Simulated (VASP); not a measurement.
Given:

```
CELL_PARAMETERS angstrom
      0.00000     1.94500     1.94500
      1.94500     0.00000     1.94500
      1.94500     1.94500     0.00000
ATOMIC_POSITIONS crystal
  Pd 0.00000 0.00000 0.00000
```

These are r2SCAN meta-GGA, VASP's PBE PAW potentials (set 64) (plane waves; VASP) values and carry that method's errors. Run with 400 eV cut-off, 14×14×14 Γ-centred mesh, first-order Methfessel-Paxton smearing of 0.10 eV, potentials Pd.

Question: The ions, cell shape and volume are relaxed. What does this cell relax into?

Answer: 
```
CELL_PARAMETERS angstrom
      0.00000     1.95574     1.95574
      1.95574     0.00000     1.95574
      1.95574     1.95574     0.00000
ATOMIC_POSITIONS crystal
  Pd 0.00000 0.00000 0.00000
```
Space group Fm-3m (225), at a tolerance of 0.03 Å.

Question: How do energy and volume change from the first to the last step?

Answer: The energy (σ→0) changes by -2.4 meV/atom and the volume by +1.7 %, in 3 ionic steps.

The compound is Pd in the fcc structure. This run relaxes it. Symmetry was kept, so distortions that lower it aren't found.
